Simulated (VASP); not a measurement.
# BPt2 (Fm-3m) in VASP: notebook

Runs on BPt2. Level: r2SCAN. Tasks: relaxation of cell and atoms, single point.

Everything below comes from runs of VASP 6.6.1. Logs are shortened: lines on timing, memory, paths and dates and some standing lists are left out, and cuts for length are marked.

### 1 The cell of the first run

It takes space group Fm-3m (No. 225, cubic). The conventional cell has a = 5.341 Å, b = 5.341 Å, c = 5.341 Å, α = 90.00°, β = 90.00°, γ = 90.00°. Within 3.1 Å of B (site symmetry m-3m) lie 8 Pt at 2.31 Å. Pt (site symmetry -43m) has 4 B at 2.31 Å and 6 Pt at 2.67 Å within 3.1 Å.

### 2 Relaxation of cell and atoms, r2SCAN

POSCAR reads:

```
BPt2
1.0
    0.0000000000      2.6704676158      2.6704676158
    2.6704676158      0.0000000000      2.6704676158
    2.6704676158      2.6704676158      0.0000000000
B Pt
1 2
Direct
    0.0000000000      0.0000000000      0.0000000000
    0.2500000000      0.2500000000      0.2500000000
    0.7500000000      0.7500000000      0.7500000000
```

INCAR.step1 reads:

```
ALGO     = Normal         # electronic algorithm
EDIFF    = 1E-4           # SCF threshold, eV
ENCUT    = 600            # plane-wave cutoff, eV
GGA      = PE             # functional
ISMEAR   = 0              # smearing method
LASPH    = T              # aspherical terms in the spheres
LCHARG   = F              # write CHGCAR
LREAL    = F              # projectors in reciprocal space
LWAVE    = T              # write WAVECAR
NELM     = 100            # most SCF steps
PREC     = Accurate       # precision mode
SIGMA    = 0.1            # smearing width, eV
```

INCAR.step2 reads:

```
ALGO     = Normal         # electronic algorithm
EDIFF    = 1E-7           # SCF threshold, eV
EDIFFG   = -0.04          # ionic threshold
ENCUT    = 600            # plane-wave cutoff, eV
IBRION   = 2              # ionic algorithm
ISIF     = 3              # what is computed and relaxed
ISMEAR   = 0              # smearing method
ISTART   = 1            
LASPH    = T              # aspherical terms in the spheres
LCHARG   = F              # write CHGCAR
LMIXTAU  = T            
LREAL    = F              # projectors in reciprocal space
LWAVE    = F              # write WAVECAR
METAGGA  = R2SCAN         # meta-GGA
NELM     = 100            # most SCF steps
NSW      = 90             # ionic steps
PREC     = Accurate       # precision mode
SIGMA    = 0.1            # smearing width, eV
```

KPOINTS reads:

```
k-points
0
Gamma
  6 6 6
```

Potentials or basis: VASP PAW PBE potentials, release 64 (B, Pt).

Command:

```bash
$ cat potpaw_PBE.64/B/POTCAR potpaw_PBE.64/Pt/POTCAR > POTCAR
$ cp INCAR.step1 INCAR
$ mpirun -np 1 vasp_std > vasp.out
$ cp INCAR.step2 INCAR
$ mpirun -np 1 vasp_std > vasp.out
```

OUTCAR:

```text
EDIFF = 1E-7
   EDIFFG = -0.04
   ENCUT = 600
   IBRION = 2
   ISIF = 3
   ISMEAR = 0
   ISTART = 1
   LASPH = T
   LREAL = F
   METAGGA = R2SCAN
   NELM = 100
   NSW = 90
   PREC = Accurate

 ion  position               nearest neighbor table
   1  0.000  0.000  0.000-   3 2.31   3 2.31   3 2.31   2 2.31   3 2.31   2 2.31   2 2.31   2 2.31

   2  0.250  0.250  0.250-   1 2.31   1 2.31   1 2.31   1 2.31   3 2.67   3 2.67   3 2.67   3 2.67
                             3 2.67   3 2.67
   3  0.750  0.750  0.750-   1 2.31   1 2.31   1 2.31   1 2.31   2 2.67   2 2.67   2 2.67   2 2.67
                             2 2.67   2 2.67

  LATTYP: Found a face centered cubic cell.
 ALAT       =     5.3409352316

  Lattice vectors:

 A1 = (   0.0000000000,   2.6704676158,   2.6704676158)
 A2 = (   2.6704676158,   0.0000000000,   2.6704676158)
 A3 = (   2.6704676158,   2.6704676158,   0.0000000000)

Analysis of symmetry for initial positions (statically):
=====================================================================
 Subroutine PRICEL returns:
 Original cell was already a primitive cell.

 Routine SETGRP: Setting up the symmetry group for a
 face centered cubic supercell.

 Subroutine GETGRP returns: Found 48 space group operations
 (whereof 48 operations were pure point group operations)
 out of a pool of 48 trial point group operations.

The static configuration has the point symmetry O_h .

Analysis of symmetry for dynamics (positions and initial velocities):
=====================================================================
 Subroutine PRICEL returns:
 Original cell was already a primitive cell.

 Routine SETGRP: Setting up the symmetry group for a
 face centered cubic supercell.

 Subroutine GETGRP returns: Found 48 space group operations
 (whereof 48 operations were pure point group operations)
 out of a pool of 48 trial point group operations.

The dynamic configuration has the point symmetry O_h .

 Subroutine INISYM returns: Found 48 space group operations
 (whereof 48 operations are pure point group operations),
 and found     1 'primitive' translations

----------------------------------------------------------------------------------------

                                     Primitive cell

  volume of cell :      38.0883

  direct lattice vectors                    reciprocal lattice vectors
     0.000000000  2.670467616  2.670467616    -0.187233126  0.187233126  0.187233126
     2.670467616  0.000000000  2.670467616     0.187233126 -0.187233126  0.187233126
     2.670467616  2.670467616  0.000000000     0.187233126  0.187233126 -0.187233126

  length of vectors
     3.776611520  3.776611520  3.776611520     0.324297287  0.324297287  0.324297287

  position of ions in fractional coordinates (direct lattice)
     0.000000000  0.000000000  0.000000000
     0.250000000  0.250000000  0.250000000
     0.750000000  0.750000000  0.750000000

  ion indices of the primitive-cell ions
   primitive index   ion index
                 1           1
                 2           2
                 3           3

----------------------------------------------------------------------------------------

 KPOINTS: k-points

Automatic generation of k-mesh.
 Grid dimensions read from file:
 generate k-points for:    6    6    6

 Generating k-lattice:

  Cartesian coordinates                     Fractional coordinates (reciprocal lattice)
    -0.031205521  0.031205521  0.031205521     0.166666667  0.000000000  0.000000000
     0.031205521 -0.031205521  0.031205521     0.000000000  0.166666667  0.000000000
     0.031205521  0.031205521 -0.031205521     0.000000000  0.000000000  0.166666667

  Length of vectors
     0.054049548  0.054049548  0.054049548

  Shift w.r.t. Gamma in fractional coordinates (k-lattice)
     0.000000000  0.000000000  0.000000000

 Subroutine IBZKPT returns following result:
 ===========================================

 Found     16 irreducible k-points:

 Following reciprocal coordinates:
            Coordinates               Weight
  0.000000  0.000000  0.000000      1.000000
  0.166667  0.000000  0.000000      8.000000
  0.333333  0.000000  0.000000      8.000000
  0.500000  0.000000  0.000000      4.000000
  0.166667  0.166667  0.000000      6.000000
  0.333333  0.166667  0.000000     24.000000
[... 8 lines left out ...]
 -0.333333  0.333333  0.166667     24.000000
 -0.333333  0.500000  0.166667     12.000000
   k-points           NKPTS =     16   k-points in BZ     NKDIM =     16   number of bands    NBANDS=     15
   number of dos      NEDOS =    301   number of ions     NIONS =      3
   total plane-waves  NPLWV =  27000
   dimension x,y,z NGX =    30 NGY =   30 NGZ =   30
   dimension x,y,z NGXF=    60 NGYF=   60 NGZF=   60
   ions per type =               1   2
   NGX,Y,Z   is equivalent  to a cutoff of  13.21, 13.21, 13.21 a.u.
   NGXF,Y,Z  is equivalent  to a cutoff of  26.41, 26.41, 26.41 a.u.
 SYSTEM =  unknown system
   PREC   = accura    normal or accurate (medium, high low for compatibility)
   ISTART =      1    job   : 0-new  1-cont  2-samecut
   ICHARG =      0    charge: 1-file 2-atom 10-const
   ISPIN  =      1    spin polarized calculation?
   LNONCOLLINEAR =      F non collinear calculations
   LSORBIT =      F    spin-orbit coupling
   LASPH  =      T    aspherical Exc in radial PAW
   ENCUT  =  600.0 eV  44.10 Ry    6.64 a.u.   7.54  7.54  7.54*2*pi/ulx,y,z
   NELM   =    100;   NELMIN=  2; NELMDL=  0     # of ELM steps
   EDIFF  = 0.1E-06   stopping-criterion for ELM
   LREAL  =      F    real-space projection
   EDIFFG = -.4E-01   stopping-criterion for IOM
   NSW    =     90    number of steps for IOM
   IBRION =      2    ionic relax: 0-MD 1-quasi-New 2-CG
   NFREE  =      1    steps in history (QN), initial steepest desc. (CG)
   ISIF   =      3    stress and relaxation
   ISYM   =      2    0-nonsym 1-usesym 2-fastsym
   POTIM  = 0.5000    time-step for ionic-motion
   TEBEG  =    0.0;   TEEND  =   0.0 temperature during run
   PSTRESS=    0.0 pullay stress
   NELECT =      23.0000    total number of electrons
   NUPDOWN=      -1.0000    fix difference up-down
   EMIN   =  10.00;   EMAX   =-10.00  energy-range for DOS
   EFERMI =   0.00;   METHOD = LEGACY
   ISMEAR =     0;   SIGMA  =   0.10  broadening in eV -4-tet -1-fermi 0-gaus
   EFERMI_NEDOS =   21; number of points for ismear=-14 and -15
   IALGO  =     38    algorithm
   IMIX   =      4    mixing-type and parameters
     AMIX     =   0.40;   BMIX     =  1.00
     AMIX_MAG =   1.60;   BMIX_MAG =  1.00
  volume/ion in A,a.u.               =      12.70        85.68
  Fermi-wavevector in a.u.,A,eV,Ry     =   1.383737  2.614883 26.051446  1.914727
  Thomas-Fermi vector in A             =   2.508307
   LORBIT       =      0    0 simple, 1 ext, 2 COOP (PROOUT), +10 PAW based schemes
   METAGGA = R2SCAN    functional components
   LHFCALC =     F    Hartree Fock is set to
   AEXX    =    0.0000 exact exchange contribution
   IVDW    =     0    specifies the selected vdW correction
   LEPSILON=     F    determine dielectric tensor
   LRPA    =     F    only Hartree local field effects (RPA)
 conjugate gradient relaxation of ions
 non-spin polarized calculation
 Gauss-broadening in eV      SIGMA  =   0.10
  energy-cutoff  :      600.00
  volume of cell :       38.09
 maximum number of plane-waves:      1303
   NGX = 15   NGY = 15   NGZ = 15

--------------------------------------- Ionic step        1  -------------------------------------------

 number of electron      23.0000002 magnetization

 Free energy of the ion-electron system (eV)
  ---------------------------------------------------
  ext. energy  EPLUGINS =         0.00000000
  ---------------------------------------------------
  free energy    TOTEN  =      -111.04832815 eV

  energy without entropy =     -111.03896265  energy(sigma->0) =     -111.04364540

 E-fermi :  10.1174     XC(G=0): -14.0745

 val. band max:       10.0953077090   @ k =   0.1667   0.0000   0.0000
 cond. band min:      10.9737994429   @ k =   0.5000   0.5000   0.0000
 fundamental gap:      0.8784917339
 Fermi energy:        10.1173755127

 k-point     1 :       0.0000    0.0000    0.0000
  band No.  band energies     occupation
      1      -2.4126      2.00000
      2       2.6929      2.00000
      3       2.6929      2.00000
      4       2.6929      2.00000
      5       3.4695      2.00000
      6       3.4695      2.00000
      7       9.1338      2.00000
      8       9.1338      2.00000
      9       9.1338      2.00000
     10      11.1163      0.00000
     11      11.1163      0.00000
     12      13.6176      0.00000
     13      15.7852      0.00000
     14      15.7853      0.00000
     15      15.7853      0.00000
[... 327 lines left out ...]
 POSITION                                       TOTAL-FORCE (eV/Angst)
 -----------------------------------------------------------------------------------
      5.46008      2.73004      2.73004         0.000000      0.000000      0.000000
      1.36502      1.36502      1.36502         0.000000      0.000000      0.000000
      4.09506      4.09506      4.09506        -0.000000     -0.000000     -0.000000
 -----------------------------------------------------------------------------------
    total drift:                               -0.000000      0.000000      0.000000

  FREE ENERGIE OF THE ION-ELECTRON SYSTEM (eV)
  ---------------------------------------------------
  free  energy   TOTEN  =      -110.9919253840 eV

  energy  without entropy=     -110.9825456999  energy(sigma->0) =     -110.98723554

--------------------------------------- Ionic step        3  -------------------------------------------

 number of electron      23.0000003 magnetization

 Free energy of the ion-electron system (eV)
  ---------------------------------------------------
  ext. energy  EPLUGINS =         0.00000000
  ---------------------------------------------------
  free energy    TOTEN  =      -111.06185236 eV

  energy without entropy =     -111.05242237  energy(sigma->0) =     -111.05713737

 E-fermi :   9.7698     XC(G=0): -13.9465

 val. band max:        9.7401697909   @ k =   0.1667   0.0000   0.0000
 cond. band min:      10.5850597331   @ k =   0.5000   0.5000   0.0000
 fundamental gap:      0.8448899423
 Fermi energy:         9.7697803385

 k-point     1 :       0.0000    0.0000    0.0000
  band No.  band energies     occupation
      1      -2.5410      2.00000
      2       2.5578      2.00000
      3       2.5578      2.00000
      4       2.5578      2.00000
      5       3.3174      2.00000
      6       3.3174      2.00000
      7       8.8025      2.00000
      8       8.8025      2.00000
      9       8.8025      2.00000
     10      10.7219      0.00000
     11      10.7219      0.00000
     12      13.2499      0.00000
     13      15.3776      0.00000
     14      15.3776      0.00000
     15      15.3776      0.00000
[... 290 lines left out ...]
 POSITION                                       TOTAL-FORCE (eV/Angst)
 -----------------------------------------------------------------------------------
      0.00000      0.00000      0.00000         0.000000     -0.000000      0.000000
      1.34420      1.34420      1.34420        -0.000000     -0.000000     -0.000000
      4.03260      4.03260      4.03260        -0.000000      0.000000      0.000000
 -----------------------------------------------------------------------------------
    total drift:                               -0.000000      0.000000      0.000000

  FREE ENERGIE OF THE ION-ELECTRON SYSTEM (eV)
  ---------------------------------------------------
  free  energy   TOTEN  =      -111.0618523647 eV

  energy  without entropy=     -111.0524223716  energy(sigma->0) =     -111.05713737

 reached required accuracy - stopping structural energy minimisation
```

Run time: 3.3 min. Hardware: 1 thread of AMD EPYC 7R43 (Zen 3), shared host; peak memory 0.14 GiB.

Results:

| Property | Result |
| --- | --- |
| Free energy | -111.0619 eV |
| Relaxed volume | 12.95 Å³/atom |
| Relaxed cell | a = 3.802 Å, b = 3.802 Å, c = 3.802 Å, α = 60.00°, β = 60.00°, γ = 60.00° |
| Space group after relaxing (to 0.05 Å) | Fm-3m (No. 225) |
| Energy gained by relaxing | 4.5 meV/atom |
| Ionic steps | 3 |
| Pressure after relaxing | -0.1 GPa |

Step by step:
```tsv
step	energy change (eV)	largest force (eV/Å)	pressure (GPa)	volume (Å³)
1	0.0000	0.0000	5.84	38.09
2	0.0564	0.0000	-11.57	40.69
3	-0.0135	0.0000	-0.06	38.86
```

Final structure:
```cif
data_structure
_symmetry_space_group_name_H-M 'P 1'
_symmetry_Int_Tables_number 1
_cell_length_a 3.8020
_cell_length_b 3.8020
_cell_length_c 3.8020
_cell_angle_alpha 60.000
_cell_angle_beta 60.000
_cell_angle_gamma 60.000
_cell_volume 38.86
loop_
_atom_site_label
_atom_site_type_symbol
_atom_site_fract_x
_atom_site_fract_y
_atom_site_fract_z
_atom_site_occupancy
B1 B 0.00000 0.00000 0.00000 1
Pt1 Pt 0.25000 0.25000 0.25000 1
Pt2 Pt 0.75000 0.75000 0.75000 1
```

Caveat: the PAW data sets were made with another functional, which shifts forces and pressure a little; spin-orbit coupling is left out, which moves the levels of the heavy elements.

### 3 Single point, r2SCAN

This run uses another cell than the first one, of 12.92 Å³/atom, 1.018 times its volume.

POSCAR reads:

```
BPt2
1.0
    0.0000000000      2.6863624991      2.6863624991
    2.6863624991      0.0000000000      2.6863624991
    2.6863624991      2.6863624991      0.0000000000
B Pt
1 2
Direct
    0.0000000000      0.0000000000      0.0000000000
    0.2500000000      0.2500000000      0.2500000000
    0.7500000000      0.7500000000      0.7500000000
```

INCAR.step1 reads:

```
SYSTEM = BPt2
ALGO = Normal
EDIFF = 1E-4
ENCUT = 520
GGA = PE
ISMEAR = 0
LASPH = .TRUE.
LCHARG = .FALSE.
LREAL = .FALSE.
LWAVE = .TRUE.
NBANDS = 18
NELM = 100
PREC = Accurate
SIGMA = 0.1
```

INCAR.step2 reads:

```
SYSTEM = BPt2
ALGO = Normal
EDIFF = 1E-7
ENCUT = 520
ISIF = 2
ISMEAR = 0
ISTART = 1
LASPH = .TRUE.
LCHARG = .FALSE.
LMIXTAU = .TRUE.
LREAL = .FALSE.
LWAVE = .FALSE.
METAGGA = R2SCAN
NBANDS = 18
NELM = 100
PREC = Accurate
SIGMA = 0.1
```

KPOINTS reads:

```
k-points
0
G
  14 14 14
  0 0 0
```

Potentials or basis: VASP PAW PBE potentials, release 64 (B, Pt).

Command:

```bash
$ cat potpaw_PBE.64/B/POTCAR potpaw_PBE.64/Pt/POTCAR > POTCAR
$ cp INCAR.step1 INCAR
$ mpirun -np 1 vasp_std > vasp.out
$ cp INCAR.step2 INCAR
$ mpirun -np 1 vasp_std > vasp.out
```

Run time: 5.1 min. Hardware: 1 thread of AMD EPYC 7R43 (Zen 3), shared host; peak memory 0.18 GiB.

Results (log left out):

```
Free energy : -111.0418 eV
Pressure    : 0.5 GPa
```

Levels at points of the mesh, in eV from the Fermi level:
| k point | band 9 | band 10 | band 11 | band 12 | band 13 | band 14 | band 15 | band 16 |
| --- | --- | --- | --- | --- | --- | --- | --- | --- |
| (0.00, 0.00, 0.00) | -1.17 | 0.75 | 0.75 | 3.28 | 5.42 | 5.42 | 5.42 | 7.56 |
| (0.50, 0.00, 0.00) | -3.36 | -3.32 | -3.32 | -2.37 | 4.98 | 4.98 | 5.86 | 9.24 |
| (0.50, 0.50, 0.00) | -2.92 | -0.92 | -0.50 | -0.50 | 0.62 | 1.58 | 7.08 | 8.35 |

Caveat: the PAW data sets were made with another functional, which shifts forces and pressure a little; spin-orbit coupling is left out, which moves the levels of the heavy elements.

### 4 Relaxation of cell and atoms, r2SCAN

This run uses another cell than the first one, of 12.93 Å³/atom, 1.018 times its volume.

POSCAR reads:

```
BPt2
1.0
    0.0000000000      2.6866549478      2.6866549478
    2.6866549478      0.0000000000      2.6866549478
    2.6866549478      2.6866549478      0.0000000000
B Pt
1 2
Direct
    0.0000000000      0.0000000000      0.0000000000
    0.2500000000      0.2500000000      0.2500000000
    0.7500000000      0.7500000000      0.7500000000
```

INCAR.step1 reads:

```
PREC = Accurate
ENCUT = 600
ISMEAR = 0
SIGMA = 0.1
LREAL = F
LASPH = T
NELM = 80
GGA = PE
ALGO = Normal
EDIFF = 1E-4
LWAVE = T
LCHARG = F
```

INCAR.step2 reads:

```
PREC = Accurate
ENCUT = 600
EDIFF = 1E-6
ISMEAR = 0
SIGMA = 0.1
LREAL = F
LASPH = T
NELM = 80
ALGO = Normal
ISIF = 3
LWAVE = F
LCHARG = F
METAGGA = R2SCAN
LMIXTAU = T
IBRION = 2
NSW = 100
EDIFFG = -0.01
ISTART = 1
```

KPOINTS reads:

```
Automatic mesh
0
Gamma
  14 14 14
```

Command:

```bash
$ cat potpaw_PBE.64/B/POTCAR potpaw_PBE.64/Pt/POTCAR > POTCAR
$ cp INCAR.step1 INCAR
$ mpirun -np 1 vasp_std > vasp.out
$ cp INCAR.step2 INCAR
$ mpirun -np 1 vasp_std > vasp.out
```

It took 14 min on 1 thread of AMD EPYC 7R43 (Zen 3), shared host; peak memory 0.19 GiB.

It converged, with:

| Item | Value |
| --- | --- |
| Free energy | -111.0418 eV |
| Relaxed volume | 12.95 Å³/atom |
| Relaxed cell | a = 3.802 Å, b = 3.802 Å, c = 3.802 Å, α = 60.00°, β = 60.00°, γ = 60.00° |
| Space group after relaxing (to 0.05 Å) | Fm-3m (No. 225) |
| Energy gained by relaxing | 0.0 meV/atom |
| Ionic steps | 3 |
| Pressure after relaxing | 0.0 GPa |

Final structure:
```xyz
3
Lattice="0.0000 2.6882 2.6882 2.6882 0.0000 2.6882 2.6882 2.6882 0.0000" Properties=species:S:1:pos:R:3 pbc="T T T"
B     0.0000    0.0000    0.0000
Pt    1.3441    1.3441    1.3441
Pt    4.0323    4.0323    4.0323
```

Levels at points of the mesh, in eV from the Fermi level:
```csv
k point,band 10,band 11,band 12,band 13,band 14,band 15
"(0.00, 0.00, 0.00)",0.75,0.75,3.28,5.41,5.41,5.41
"(0.50, 0.00, 0.00)",-3.31,-3.31,-2.36,4.97,4.97,5.84
"(0.50, 0.50, 0.00)",-0.92,-0.50,-0.50,0.61,1.58,7.06
```

Caveat: the PAW data sets were made with another functional, which shifts forces and pressure a little; spin-orbit coupling is left out, which moves the levels of the heavy elements.

### 5 The runs side by side

| task | cell | k mesh | cutoff (eV) | gap on the mesh (eV) | pressure (GPa) | relaxed volume (Å³/atom) |
| --- | --- | --- | --- | --- | --- | --- |
| relaxation of cell and atoms | relaxed from a = 3.777 Å, angles 60.0°, 3 atoms | 6 × 6 × 6 | 600 | none | -0.1 | 12.95 |
| single point | a = 3.799 Å, angles 60.0°, 3 atoms | 14 × 14 × 14 | 520 | none | 0.5 | - |
| relaxation of cell and atoms | relaxed from a = 3.800 Å, angles 60.0°, 3 atoms | 14 × 14 × 14 | 600 | none | 0.0 | 12.95 |

Alike in all rows: level r2SCAN; potentials or basis VASP PAW PBE potentials, release 64 (B, Pt); no spin polarisation; smearing gaussian 0.1 eV.

Caveats: the PAW data sets were made with another functional, which shifts forces and pressure a little; spin-orbit coupling is left out, which moves the levels of the heavy elements.

Absolute energies hang on the potentials; compare differences alone.
